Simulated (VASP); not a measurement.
Runs of VASP 6.6.1 on AcAs. It takes space group P-6m2 (No. 187, hexagonal). The conventional cell has a = 4.353 Å, b = 4.353 Å, c = 3.988 Å, α = 90.00°, β = 90.00°, γ = 120.00°. Around Ac (site symmetry -6m2) lie 6 As at 3.21 Å. As (site symmetry -6m2) has 6 Ac at 3.21 Å as nearest neighbours. The cell comes from a database or a generator and needn't be the stable form of this composition.

```csv
task,cell,k mesh,cutoff (eV),gap on the mesh (eV),pressure (GPa)
relaxation of shape and atoms at fixed volume,relaxed at fixed volume,8 × 8 × 8,600,0.08,-1.0
single point,"P-6m2, 35.16 Å³/atom",6 × 6 × 4,520,0.16,-4.9
single point,"P-6m2, 32.09 Å³/atom",8 × 8 × 8,520,0.08,(a)
single point,"P-6m2, 32.73 Å³/atom",8 × 8 × 8,520,0.08,-1.0
single point,"P-6m2, 32.43 Å³/atom",8 × 8 × 8,520,0.08,-0.5
```

Alike in all rows: level PBEsol; potentials or basis VASP PAW PBE potentials, release 64 (Ac, As); no spin polarisation; smearing gaussian 0.05 eV.

**Question.** Fill in the values left out.

**Answer.** (a) 0.1.

Caveats: the PAW data sets were made with another functional, which shifts forces and pressure a little; spin-orbit coupling is left out, which moves the levels of the heavy elements.

A k mesh can miss the band edges, and the runs leave out spin-orbit coupling on Ac, As.

Wall-clock times with 2 atoms in the input: PBEsol single point (4 runs), 9.5 to 28 s each; PBEsol cell relaxation, 45 s. They ran on one MPI rank of Intel Xeon 6975P-C (Granite Rapids). Launch command: `mpirun -np 1 vasp_std > vasp.out`. Each time covers all that its run computed. The hosts were shared with other jobs.
